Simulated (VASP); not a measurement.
A run of VASP 6.6.1:

Contents of INCAR:

```
ALGO = Normal
DIPOL = 0.5 0.5 0.305
EDIFF = 1E-6
ENCUT = 520
GGA = PE
IDIPOL = 3
ISIF = 2
ISMEAR = 0
ISPIN = 2
IVDW = 12
LASPH = True
LCHARG = False
LDIPOL = True
LORBIT = 11
LREAL = False
LWAVE = False
MAGMOM = 0 0 1
NBANDS = 18
NELM = 150
PREC = Accurate
SIGMA = 0.05
```

File KPOINTS:

```
k-points
0
Gamma
  9 9 1
```

The input POSCAR:

```
AlNF
1.0
    3.1214342925      0.0000000000      0.0000000000
   -1.5607171463      2.7032413935      0.0000000000
    0.0000000000      0.0000000000     17.0000000000
Al N F
1 1 1
Direct
    0.3333333333      0.6666666667      0.2352941176
    0.6666666667      0.3333333333      0.2352941176
    0.8888888889      0.1111111111      0.4429411765
```

Potentials or basis: VASP PAW PBE potentials, release 64 (Al, N, F).

The run is started by

```console
$ cat potpaw_PBE.64/Al/POTCAR potpaw_PBE.64/N/POTCAR potpaw_PBE.64/F/POTCAR > POTCAR
$ mpirun -np 1 vasp_std > vasp.out
```

Hardware: 1 thread of AMD EPYC 9R14 (Zen 4) (shared host).

Estimate the wall time of this run.

Run time: 4 min on 1 thread of AMD EPYC 9R14 (Zen 4), with other jobs on the host, peak memory 0.34 GiB. Counts: scf iterations 43, k points 25.
